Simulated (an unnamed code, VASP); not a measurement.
**Hf4C (C/Hf(0001)) in two plane-wave programs**

Aim: how closely do two programs agree when they are given the same cell, functional and k mesh? Of the first pair: The structure shown is the start of the unnamed-code relaxation below; VASP solves that cell, so the two are compared at the walk's first step.

Main program and level: unnamed code; plane waves, with VASP 6.6.1 beside it; PBE.

**1. The starting structure**

The cell holds 5 atoms: 4 Hf and 1 C. Cell: a = 3.200 Å, b = 3.200 Å, c = 27.359 Å, α = 90.0°, β = 90.0°, γ = 60.0°. Vacuum lies along c.

**2. The unnamed code: relaxation, PBE**

The unnamed code runs on its default PAW (the set named soft_2) files.

The two programs are compared at the cell with which this relaxation starts, whose forces are those of its first step.

Input file input.yaml:

```yaml
crystal:
  lattice:
    - [3.2, 0.0, 0.0]
    - [1.6, 2.7712812921, 0.0]
    - [0.0, 0.0, 27.3586529855]
  atoms:
    - { symbol: Hf, position: [0.6666666667, 0.6666666667, 0.3289635643] }
    - { symbol: Hf, position: [0.0, 0.0, 0.4214827391] }
    - { symbol: Hf, position: [0.6666666667, 0.6666666667, 0.5179643955] }
    - { symbol: Hf, position: [0.0, 0.0, 0.6049353542] }
    - { symbol: C, position: [0.3333333333, 0.3333333333, 0.6710364357] }
kpoints:
  mp_grid: { grid: [12, 12, 1] }
hamiltonian:
  xc: pbe
scf:
  occupations: { method: fermi_dirac, width: 0.1 }
  convergence: { dr2_threshold: 1.0e-08 }
efield:
  axis: 3
  dipole_correction: true
  ramp_position: 0.97
  ramp_width: 0.06
relax:
  f_tol: 0.02
  max_steps: 60
  constraints: [{ sites: [0, 1] }]
output:
  write_potential: true
  write_density: true
  volumetric_format: npy
```

Started as:

```sh
> dft run input.yaml --threads 8 --pin off --max-ram 16384MiB --backend cpu --events-out ev --progress --plain --runs-dir out
```

Numbers of over 12 decimals in the logs are rounded to 6 here.

The program printed:

```text
Engine: dft, aarch64-unknown-linux-gnu
Pseudopotentials: kind: paw
Pseudopotential: Hf, paw, valence charge 26, recommended cutoff 420 eV (normal), Hf.paw
Pseudopotential: C, paw, valence charge 4, recommended cutoff 420 eV (normal), C.paw
Functional definition: PBE
  parameter kappa = 0.804
  parameter beta = 0.066725
  exchange = pbe_x(kappa = kappa, mu = beta*pi^2/3)
  correlation = pbe_c(beta = beta)
Crystal: 5 atoms, lattice volume = 242.619 Å³
Basis set: ecut = 420 eV, 4807 PW (Γ), exchange–correlation on 48×48×384 points (8 copies of the dense FFT grid, shifted against one another)
Bands: 65, of which v1, the nominal top of the filled ones, is band 54 counted from 1 (53 counted from 0)
Symmetry: 6 space group operations
Space group: P3m1 (ITA 156), of the structure as read, at distance tolerance 6.2e-5 Å
k-points: 19 of 144 (time reversal used)
Non-local potential: Hf, projectors of the file, l = 0: 3, l = 1: 2, l = 2: 2, l = 3: 3
Non-local potential: C, projectors of the file, l = 0: 2, l = 1: 2, l = 2: 1
PAW form: soft (Blöchl's): semilocal exchange-correlation on the pseudo side does not see the compensation charge
PAW one-centre angular grid: Hf, 590 points (default); XC on 64 Gauss nodes
PAW one-centre angular grid: C, 110 points (default); XC on 64 Gauss nodes
Initial density: superposition of atomic densities (neutral atoms: chi_scale 0, normalization atom), corrected by the library's trained network
Initial wavefunctions: pseudopotential atomic-orbital guess
Functional: x = pbe(κ = 0.804, μ = 0.219515), c = pbe(β = 0.066725)
SCF iter   1: F=—  HF=-63130.971465 eV  |F-HF|=—  |Δ(HF+E_count)|=         —  Δρ=7.38e-3  dr2=2.23e0  ethr=1.77e-3  p=-0.152 e·Å  D=-1.13e-1 V/Å  ΔV_dip=3.10 eV  dr2_dipole=1.07e-4  V_vac-E_F(+/−)=7.53/4.43 eV  ⟨swp⟩=6.3  Hψ=4111  notcnv=0  defer=2
efield: sawtooth ramp at fractional position 0.9700 (set: `efield.ramp_position`, or a place that a band, a saddle search or an elastic batch's reference lends), width 0.0600; the density the first Hamiltonian is built on has a dipole p = -0.152 e·Å; the dipole correction subtracts the counter field D = -1.13e-1 V/Å, which shifts the + side's vacuum level by +3.10 eV against the − side's; the planar-averaged density in the ramp window peaks in size at 2.6e-5 e/Å³
preconditioner: auto → LDOS  [metal: Δε(μ)=0.004 eV  Ē_g=16.510 eV  σ=0.100 eV  W_gap=0.01  n_scr=62 (ndim 8)  ℏωp=23.8 eV  f_vac=0.545  D(μ)=6.51/eV (n_scr^D=18)  β→1.0]
SCF iter   2: F=—  HF=-63130.915535 eV  |F-HF|=—  |Δ(HF+E_count)|=   5.59e-2  Δρ=2.62e-3  dr2=6.57e-2  ethr=1.77e-3  p=-0.126 e·Å  D=-9.36e-2 V/Å  ΔV_dip=2.56 eV  dr2_dipole=2.84e-2  V_vac-E_F(+/−)=6.90/4.34 eV  ⟨swp⟩=2.0  Hψ=1531  notcnv=0  defer=2
SCF iter   3: F=—  HF=-63130.911459 eV  |F-HF|=—  |Δ(HF+E_count)|=   4.08e-3  Δρ=1.11e-3  dr2=1.34e-2  ethr=6.09e-5  p=-0.125 e·Å  D=-9.31e-2 V/Å  ΔV_dip=2.55 eV  dr2_dipole=3.45e-4  V_vac-E_F(+/−)=6.92/4.37 eV  ⟨swp⟩=2.0  Hψ=2388  notcnv=0  defer=2
SCF iter   4: F=—  HF=-63130.910534 eV  |F-HF|=—  |Δ(HF+E_count)|=   9.25e-4  Δρ=3.05e-4  dr2=1.59e-3  ethr=1.24e-5  p=-0.124 e·Å  D=-9.22e-2 V/Å  ΔV_dip=2.52 eV  dr2_dipole=6.62e-8  V_vac-E_F(+/−)=6.88/4.36 eV  ⟨swp⟩=2.0  Hψ=1476  notcnv=0  defer=2
SCF iter   5: F=—  HF=-63130.910594 eV  |F-HF|=—  |Δ(HF+E_count)|=   6.06e-5  Δρ=8.74e-5  dr2=1.02e-4  ethr=1.48e-6  p=-0.122 e·Å  D=-9.13e-2 V/Å  ΔV_dip=2.50 eV  dr2_dipole=1.04e-5  V_vac-E_F(+/−)=6.86/4.36 eV  ⟨swp⟩=2.0  Hψ=1530  notcnv=0  defer=2
SCF iter   6: F=—  HF=-63130.910615 eV  |F-HF|=—  |Δ(HF+E_count)|=   2.07e-5  Δρ=3.34e-5  dr2=6.78e-6  ethr=9.40e-8  p=-0.122 e·Å  D=-9.12e-2 V/Å  ΔV_dip=2.50 eV  dr2_dipole=1.01e-6  V_vac-E_F(+/−)=6.86/4.36 eV  ⟨swp⟩=2.0  Hψ=1719  notcnv=0  defer=2
SCF iter   7: F=—  HF=-63130.910643 eV  |F-HF|=—  |Δ(HF+E_count)|=   2.82e-5  Δρ=1.85e-5  dr2=1.78e-6  ethr=6.27e-9  p=-0.122 e·Å  D=-9.11e-2 V/Å  ΔV_dip=2.49 eV  dr2_dipole=5.50e-8  V_vac-E_F(+/−)=6.86/4.36 eV  ⟨swp⟩=2.2  Hψ=2334  notcnv=0  defer=2
SCF iter   8: F=—  HF=-63130.910643 eV  |F-HF|=—  |Δ(HF+E_count)|=   2.74e-7  Δρ=6.01e-6  dr2=2.77e-7  ethr=1.65e-9  p=-0.122 e·Å  D=-9.11e-2 V/Å  ΔV_dip=2.49 eV  dr2_dipole=8.84e-8  V_vac-E_F(+/−)=6.86/4.36 eV  ⟨swp⟩=2.0  Hψ=2213  notcnv=0  defer=2
SCF iter   9: F=—  HF=-63130.910644 eV  |F-HF|=—  |Δ(HF+E_count)|=   4.86e-8  Δρ=2.23e-6  dr2=2.26e-8  ethr=2.57e-10  p=-0.122 e·Å  D=-9.11e-2 V/Å  ΔV_dip=2.49 eV  dr2_dipole=9.80e-9  V_vac-E_F(+/−)=6.86/4.36 eV  ⟨swp⟩=2.0  Hψ=2250  notcnv=0  defer=2
SCF iter  10: F=-63130.910644 eV  HF=-63130.910644 eV  |F-HF|=1.40e-8  |Δ(HF+E_count)|=   4.05e-8  Δρ=9.88e-7  dr2=4.39e-9  ethr=1.00e-12  p=-0.122 e·Å  D=-9.11e-2 V/Å  ΔV_dip=2.49 eV  dr2_dipole=9.80e-12  V_vac-E_F(+/−)=6.86/4.36 eV  ⟨swp⟩=14.9  Hψ=16469  notcnv=4
[...]
preconditioner: auto → LDOS  [metal: Δε(μ)=0.005 eV  Ē_g=16.594 eV  σ=0.100 eV  W_gap=0.01  n_scr=62 (ndim 8)  ℏωp=23.8 eV  f_vac=0.562  D(μ)=6.93/eV (n_scr^D=24)  β→1.0]
SCF iter   2: F=—  HF=-63133.286692 eV  |F-HF|=—  |Δ(HF+E_count)|=   7.04e-5  Δρ=1.45e-4  dr2=1.74e-4  ethr=1.12e-6  p=-0.110 e·Å  D=-8.23e-2 V/Å  ΔV_dip=2.25 eV  dr2_dipole=8.24e-6  V_vac-E_F(+/−)=6.56/4.31 eV  ⟨swp⟩=2.0  Hψ=1566  notcnv=0  defer=10
SCF iter   3: F=—  HF=-63133.286690 eV  |F-HF|=—  |Δ(HF+E_count)|=   1.73e-6  Δρ=6.83e-5  dr2=3.18e-5  ethr=1.61e-7  p=-0.110 e·Å  D=-8.23e-2 V/Å  ΔV_dip=2.25 eV  dr2_dipole=1.68e-6  V_vac-E_F(+/−)=6.56/4.31 eV  ⟨swp⟩=2.0  Hψ=2101  notcnv=0  defer=10
SCF iter   4: F=—  HF=-63133.286686 eV  |F-HF|=—  |Δ(HF+E_count)|=   4.48e-6  Δρ=2.29e-5  dr2=3.91e-6  ethr=2.94e-8  p=-0.110 e·Å  D=-8.23e-2 V/Å  ΔV_dip=2.25 eV  dr2_dipole=3.02e-8  V_vac-E_F(+/−)=6.56/4.31 eV  ⟨swp⟩=2.0  Hψ=1994  notcnv=0  defer=10
SCF iter   5: F=—  HF=-63133.286672 eV  |F-HF|=—  |Δ(HF+E_count)|=   1.39e-5  Δρ=1.02e-5  dr2=3.72e-7  ethr=3.62e-9  p=-0.110 e·Å  D=-8.23e-2 V/Å  ΔV_dip=2.25 eV  dr2_dipole=9.05e-8  V_vac-E_F(+/−)=6.56/4.31 eV  ⟨swp⟩=2.2  Hψ=2050  notcnv=0  defer=10
SCF iter   6: F=—  HF=-63133.286672 eV  |F-HF|=—  |Δ(HF+E_count)|=   2.14e-7  Δρ=5.07e-6  dr2=9.90e-8  ethr=3.45e-10  p=-0.110 e·Å  D=-8.23e-2 V/Å  ΔV_dip=2.25 eV  dr2_dipole=3.53e-9  V_vac-E_F(+/−)=6.56/4.31 eV  ⟨swp⟩=2.9  Hψ=2091  notcnv=0  defer=10
SCF iter   7: F=-63133.286672 eV  HF=-63133.286672 eV  |F-HF|=2.75e-8  |Δ(HF+E_count)|=   1.52e-7  Δρ=1.42e-6  dr2=6.51e-9  ethr=9.26e-12  p=-0.110 e·Å  D=-8.23e-2 V/Å  ΔV_dip=2.25 eV  dr2_dipole=9.16e-10  V_vac-E_F(+/−)=6.56/4.31 eV  ⟨swp⟩=10.0  Hψ=10251  notcnv=0
SCF 7 converged in 7 iterations: F = -63133.286672 eV  dr2 = 6.51e-9
relax step   7: F+E_penalty+E_count = -63133.28667229 eV  Δ(F+E_penalty+E_count) = -7.551e-5 eV  max|allowed force component| = 5.938e-4 eV/Å  Δτ_max = 0.0050 Å  (7 SCF iters, accepted)
NSCF: frozen V_eff on 19 k-points
the band table was solved once a step of the walk had ended and its energy, with any forces and stress, was formed, with the checks that follow a solve (5561 applications of the Hamiltonian). They found nothing against the state; the energy, forces and stress were not computed again (output.eigenvalues in the input reference)
WARN: The input density's exchange-correlation potential varies sharply where the density is thin. Do not read a vacuum level from v_tot or v_xc, or from such a field of the output density. On a cell that repeats whose density bears no net charge and no dipole along the vacuum's axis use v_es (v_loc + v_h of the components); under efield.dipole_correction with no amplitude use v_es + v_field, which holds any external [...]
SCF converged after 7 iterations
Free energy (F): -63133.286672 eV
Harris-Foulkes:  -63133.286672 eV  (|F-HF|=2.75e-8)
Internal energy: -63133.066093 eV  (E = F + TS)
E sigma→0 (E₀):  -63133.176383 eV
Entropy (-TS):   -0.220580 eV (-44.116 meV/atom)
Fermi energy:    4.166946 eV
Dipole field:    D = -0.082331 V/Å  (p = -0.110389 e·Å, saw-weighted, corrected)
Work function:   Φ+ = 6.5644 eV   Φ− = 4.3120 eV
Levels:          The Fermi level and band energies are counted from a zero that moves with the ramp; work functions are not
--- Per-component energies (eV) ---
  E_band       = -1451.091135
  E_kinetic    = 1787.102330
  E_local      = -226879.574739  (includes V_loc(G=0)·N_el)
  E_nonlocal   = -4947.920173
  E_hartree    = 112019.835258
  E_xc         = -1247.785244
  E_vxc        = -1123.205411  (∫ρ·V_xc dr)
  E_paw        = -27811.364626  (= ΣΔE_a)
  E_vpaw       = 5678.535529  (= ΣTr[D̂ρ^β])
  E_aug_tail   = 0.000000  (compensation charges beyond the density's cutoff)
  E_efield     = 0.004544  (sawtooth field / dipole correction)
  E_vefield    = -5.699891  (∫n·V_field dr)
  E_ewald      = 83946.636557
  E_smearing   = -0.220580  (= −TS)
  E_closure    = -0.000000  (closes the sum)
  Σ components = -63133.286672   (vs F -63133.286672, Δ=0.00e0)
--- Forces (eV/Å), atoms counted from 1 ---
  atom   1  Hf     0.00000000     0.00000000     0.38891293
  atom   2  Hf     0.00000000    -0.00000000    -0.38880521
  atom   3  Hf     0.00000000     0.00000000    -0.00059375
  atom   4  Hf     0.00000000     0.00000000     0.00010448
  atom   5  C      0.00000000    -0.00000000     0.00042653
  max |Σ_I F_I| component: 4.50e-5 eV/Å
--- Band table (eV; the first three rows and the last of 19) ---
  k-point 0: bands = [... 50 lower, 2.7188, 3.5994, 4.1698, 4.7195, 5.3760, 5.3913, 5.3913, 5.4824, ... 7 higher]
  k-point 1: bands = [... 50 lower, 2.8294, 3.6805, 4.1922, 4.4956, 5.0464, 5.3376, 5.4696, 5.5655, ... 7 higher]
  k-point 2: bands = [... 50 lower, 3.1209, 3.6215, 3.9501, 4.2805, 4.4859, 5.0167, 5.4134, 5.8309, ... 7 higher]
  k-point 18: bands = [... 50 lower, 2.9665, 3.2093, 3.2391, 4.1405, 4.3528, 4.5008, 4.7121, 4.7551, ... 7 higher]
--- Relaxed structure (7 steps of the walk, 7 accepted, 0 SCFs on fresh bases) ---
  F+E_penalty+E_count = -63133.28667229 eV   max|allowed force component| = 5.938e-4 eV/Å
  atoms:
    - { symbol: Hf, position: [0.666667, 0.666667, 0.3289635643] }
    - { symbol: Hf, position: [-1.8503717077624465e-17, -1.850371707762447e-17, 0.421483] }
    - { symbol: Hf, position: [0.666667, 0.666667, 0.512614] }
    - { symbol: Hf, position: [-5.6457692837617565e-18, -1.850371707762446e-17, 0.616667] }
    - { symbol: C, position: [0.333333, 0.333333, 0.648135] }
```

The job ended after 28 s (8 threads of Arm Neoverse V2, shared host; peak memory 1 GiB).

**3. VASP: single point, PBE, start cell, pair 1**

The same cell, functional, mesh and smearing now go to VASP, with its own data sets.

Lines of VASP's logs that name or quote its potential files are left out.

Input file INCAR:

```
SYSTEM = Hf4C
PREC = Accurate
ENCUT = 520
EDIFF = 1E-06
NELM = 120
ISMEAR = -1
SIGMA = 0.1
LREAL = .FALSE.
ALGO = Normal
GGA = PE
NBANDS = 28
LASPH = .TRUE.
LORBIT = 11
LWAVE = .FALSE.
LCHARG = .FALSE.
ISIF = 2
LDIPOL = .TRUE.
IDIPOL = 3
DIPOL = 0.5 0.5 0.511
LVHAR = .TRUE.
GGA_COMPAT = .FALSE.
NELMDL = -8
KPAR = 4
```

Input file POSCAR:

```
Hf4C
1.0
    3.2000000000      0.0000000000      0.0000000000
    1.6000000000      2.7712812921      0.0000000000
    0.0000000000      0.0000000000     27.3586529855
Hf C
4 1
Direct
    0.6666667443      0.6666665112      0.3289635643
    0.0000000777      0.9999998446      0.4214827392
    0.6666667443      0.6666665112      0.5179643898
    0.0000000777      0.9999998446      0.6049353383
    0.3333334110      0.3333331779      0.6710364363
```

Input file KPOINTS:

```
Automatic mesh
0
Gamma
12 12 1
0 0 0
```

PAW data sets: Hf_pv and C (PBE family, release 64).

Started as:

```sh
> mpirun -np 4 vasp_std
```

The program printed:

```text
[banner, memory and clock lines left out]
running    4 mpi-ranks, on    1 nodes
 distrk:  each k-point on    1 cores,    4 groups
 distr:  one band on    1 cores,    1 groups

 POSCAR found type information on POSCAR HfC
 POSCAR found :  2 types and       5 ions
 LDA part: xc-table for (Slater+PW92), standard interpolation
 POSCAR, INCAR and KPOINTS ok, starting setup
 FFT: planning ... GRIDC
 FFT: planning ... GRID_SOFT
 FFT: planning ... GRID
 WAVECAR not read
 entering main loop
       N       E                     dE             d eps       ncg     rms          rms(c)
DAV:   1     0.162129817894E+03    0.16213E+03   -0.24070E+04  1440   0.131E+03
DAV:   2    -0.336017348327E+02   -0.19573E+03   -0.19231E+03  1328   0.285E+02
DAV:   3    -0.460395839776E+02   -0.12438E+02   -0.11706E+02  1336   0.519E+01
DAV:   4    -0.468817553658E+02   -0.84217E+00   -0.82028E+00  1608   0.110E+01
DAV:   5    -0.469010221469E+02   -0.19267E-01   -0.19114E-01  1508   0.160E+00
DAV:   6    -0.469018957608E+02   -0.87361E-03   -0.87212E-03  1584   0.295E-01
DAV:   7    -0.469019264167E+02   -0.30656E-04   -0.30639E-04  1508   0.552E-02
DAV:   8    -0.469019286155E+02   -0.21988E-05   -0.21979E-05  1488   0.122E-02    0.881E+01
DAV:   9    -0.182392168928E+03   -0.13549E+03   -0.12023E+03  1748   0.102E+02    0.112E+02
DAV:  10    -0.105761729143E+03    0.76630E+02   -0.29085E+03  1756   0.650E+01    0.583E+01
DAV:  11    -0.543654173444E+02    0.51396E+02   -0.61088E+02  1612   0.643E+01    0.433E+01
DAV:  12    -0.657404844430E+02   -0.11375E+02   -0.33806E+02  1728   0.380E+01    0.321E+01
DAV:  13    -0.449176985114E+02    0.20823E+02   -0.89947E+01  1628   0.256E+01    0.274E+01
DAV:  14    -0.457672930418E+02   -0.84959E+00   -0.22952E+01  1472   0.113E+01    0.262E+01
[...]
DAV:  64    -0.434662302930E+02    0.14926E-04   -0.37177E-05  1464   0.264E-02    0.154E-01
DAV:  65    -0.434662390064E+02   -0.87134E-05   -0.13033E-05  1232   0.216E-02    0.948E-02
DAV:  66    -0.434662480454E+02   -0.90390E-05   -0.88803E-06  1248   0.179E-02    0.621E-02
DAV:  67    -0.434662638651E+02   -0.15820E-04   -0.12514E-05  1384   0.207E-02    0.159E-02
DAV:  68    -0.434662682119E+02   -0.43469E-05   -0.29069E-06   864   0.744E-03    0.484E-03
DAV:  69    -0.434662705096E+02   -0.22977E-05   -0.71679E-07   700   0.428E-03    0.673E-03
DAV:  70    -0.434662727266E+02   -0.22170E-05   -0.25738E-07   668   0.289E-03    0.559E-03
DAV:  71    -0.434662735059E+02   -0.77931E-06   -0.10749E-07   604   0.204E-03
   1 F= -.43466274E+02 E0= -.43359891E+02  d E =-.212766E+00
```

From OUTCAR (step 3):

```text
ion  position               nearest neighbor table
   1  0.667  0.667  0.329-   2 3.13   2 3.13   2 3.13
   2  0.000  1.000  0.421-   1 3.13   1 3.13   1 3.13   3 3.22   3 3.22   3 3.22
   3  0.667  0.667  0.518-   4 3.01   4 3.01   4 3.01   2 3.22   2 3.22   2 3.22
   4  0.000  1.000  0.605-   5 2.59   5 2.59   5 2.59   3 3.01   3 3.01   3 3.01
   5  0.333  0.333  0.671-   4 2.59   4 2.59   4 2.59

  LATTYP: Found a hexagonal cell.
 ALAT       =     3.2000000000
 C/A-ratio  =     8.5495790580

 Subroutine GETGRP returns: Found  6 space group operations
 (whereof  6 operations were pure point group operations)

The static configuration has the point symmetry C_3v.

 Found     19 irreducible k-points:

   k-points           NKPTS =     19   k-points in BZ     NKDIM =     19   number of bands    NBANDS=     28

   dimension x,y,z NGX =    24 NGY =   24 NGZ =  210
   dimension x,y,z NGXF=    48 NGYF=   48 NGZF=  420

   ENCUT  =  520.0 eV  38.22 Ry    6.18 a.u.   5.95  5.95 50.87*2*pi/ulx,y,z

   NELECT =      44.0000    total number of electrons

 k-points in reciprocal lattice and weights: Automatic mesh
   0.00000000  0.00000000  0.00000000       0.007
   0.08333333  0.00000000  0.00000000       0.042
   0.16666667  0.00000000  0.00000000       0.042
   0.25000000  0.00000000  0.00000000       0.042
   0.33333333 -0.00000000  0.00000000       0.042
   0.41666667  0.00000000  0.00000000       0.042
   0.50000000  0.00000000  0.00000000       0.021
   0.16666667  0.08333333  0.00000000       0.042
   0.25000000  0.08333333  0.00000000       0.083
[...]
-0.41666667  0.25000000  0.00000000       0.083
  -0.33333333  0.33333333  0.00000000       0.014

 dipolmoment           0.000000      0.000000      0.122227 electrons x Angstroem

 average (electrostatic) potential at core
       1 -44.0893       2 -43.7070       3 -43.4648       4 -43.5939       5 -56.9934

 E-fermi :  -1.3974

 k-point     1 :       0.0000    0.0000    0.0000
  band No.  band energies     occupation
    ...
     14      -8.1408      2.00000
     15      -6.9987      2.00000
     16      -5.7111      2.00000
     17      -5.0284      2.00000
     18      -1.5234      1.55780
     19      -1.2654      0.42142
     20      -1.0784      0.07905
     21      -0.8496      0.00832
     22      -0.8496      0.00832
     23      -0.6072      0.00074
    ...

 k-point     2 :       0.0833    0.0000    0.0000
  band No.  band energies     occupation
    ...
     15      -6.8145      2.00000
     16      -5.5198      2.00000
     17      -4.8320      2.00000
     18      -1.6156      1.79713
     19      -1.5749      1.71011
     20      -1.2459      0.36026
     21      -0.9115      0.01539
     22      -0.7823      0.00425
     23      -0.6209      0.00085
     24      -0.4632      0.00018
    ...

 k-point     3 :       0.1667    0.0000    0.0000
  band No.  band energies     occupation
    ...
     17      -4.2968      2.00000
     18      -2.1687      1.99911
     19      -1.9346      1.99075
     20      -1.6272      1.81734
     21      -1.3069      0.57589
     22      -1.0537      0.06229
     23      -0.6863      0.00163
     24      -0.6539      0.00118
     25      -0.5271      0.00033
     26      -0.1270      0.00001
    ...

  Total       -3.0201555     -3.0201555     -5.2646511      0.0000000      0.0000000      0.0000000
  in kB      -19.9441068    -19.9441068    -34.7660123      0.0000000      0.0000000      0.0000000
  external PRESSURE =     -24.8847419 kB  Pullay stress =       0.0000000 kB

  energy-cutoff  :      520.00
  volume of cell :      242.62
      direct lattice vectors                 reciprocal lattice vectors
     3.200000000  0.000000000  0.000000000     0.312500000 -0.180421959  0.000000000
     1.600000000  2.771281292  0.000000000     0.000000000  0.360843918  0.000000000
     0.000000000  0.000000000 27.358652986     0.000000000  0.000000000  0.036551507

 POSITION                                       TOTAL-FORCE (eV/Angst)
 -----------------------------------------------------------------------------------
      3.20000      1.84752      9.00000        -0.000000      0.000000      0.714200
      1.60000      2.77128     11.53120         0.000000      0.000000     -0.671256
      3.20000      1.84752     14.17081        -0.000000     -0.000000     -0.761690
      1.60000      2.77128     16.55022         0.000000     -0.000000      3.503858
      1.60000      0.92376     18.35865         0.000000     -0.000000     -2.785112
 -----------------------------------------------------------------------------------
    total drift:                                0.000000      0.000612     -0.000746

  FREE ENERGIE OF THE ION-ELECTRON SYSTEM (eV)
  ---------------------------------------------------
  free  energy   TOTEN  =       -43.4662735059 eV

  energy  without entropy=      -43.2535078359  energy(sigma->0) =      -43.35989067

 vacuum level on the upper side and lower side of the slab         5.463         2.968

 total charge
# of ion       s       p       d       tot
------------------------------------------
    1        0.408   6.263   1.484   8.156
    2        0.388   6.378   1.513   8.279
    3        0.395   6.407   1.567   8.368
    4        0.374   6.382   1.529   8.285
    5        1.002   1.040   0.000   2.043
--------------------------------------------------
tot          2.567  26.471   6.093  35.130

[... 3 further parts left out ...]
```

(Continued in part 2 of 2.)

[Lines on the potential files, build, host, timing and source positions are cut from VASP's logs without a mark.]

[Logs are printed without paths, hosts, clocks, repeated set-up lines and the standing remarks that a program may print on its own settings, such as how far it seeks lower states.]

[Hosts, paths, dates, database ids (printed as entryN), source tags and the programs' standing remarks are cut or masked in the printed files.]

[VASP runs that did not converge can be left out without a line of their own.]
